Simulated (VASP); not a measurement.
```
CELL_PARAMETERS angstrom
      2.00291    -3.46915     0.00000
      2.00291     3.46915     0.00000
      0.00000     0.00000     5.47384
ATOMIC_POSITIONS crystal
  Mn 0.00000 0.00000 0.50000
  Mn 0.00000 0.00000 0.00000
  Sb 0.33333 0.66667 0.25000
  Sb 0.66667 0.33333 0.75000
```
Starting moments (μB, in the order of the record's atoms Mn Mn Sb Sb): 2.9 2.9 -0.1 -0.1.

All values below come from PBE GGA with D3 dispersion (Becke-Johnson damping), VASP's PBE PAW potentials (set 64) (plane waves; VASP 6.6.1). Numerical set-up: 520 eV cut-off, 10×10×6 Γ-centred mesh, tetrahedra with Blöchl corrections, potentials Mn_pv Sb.

Unless said otherwise, spin-orbit coupling is left out, though it shifts the bands of the heavy elements here.

Question: What does the run give for the cell moment, energy per atom (σ→0), band gap (on the k-mesh) with the smallest direct gap where there is one?

Answer: 
- band gap (on the k-mesh): none (metal, semimetal or under 0.01 eV)
- cell moment: 5.87 μB
- energy per atom (σ→0): -7.016 eV/atom

Question: Give the moment on each site (PAW-sphere projection).

Answer: 
```tsv
site	moment (μB)
Mn1	2.97
Mn2	2.97
Sb3	-0.12
Sb4	-0.12
```

The absolute energy has meaning only against runs of the same code, potentials and settings.

The compound is MnSb in the NiAs type structure. It was relaxed first, which changed the volume by -11 %.
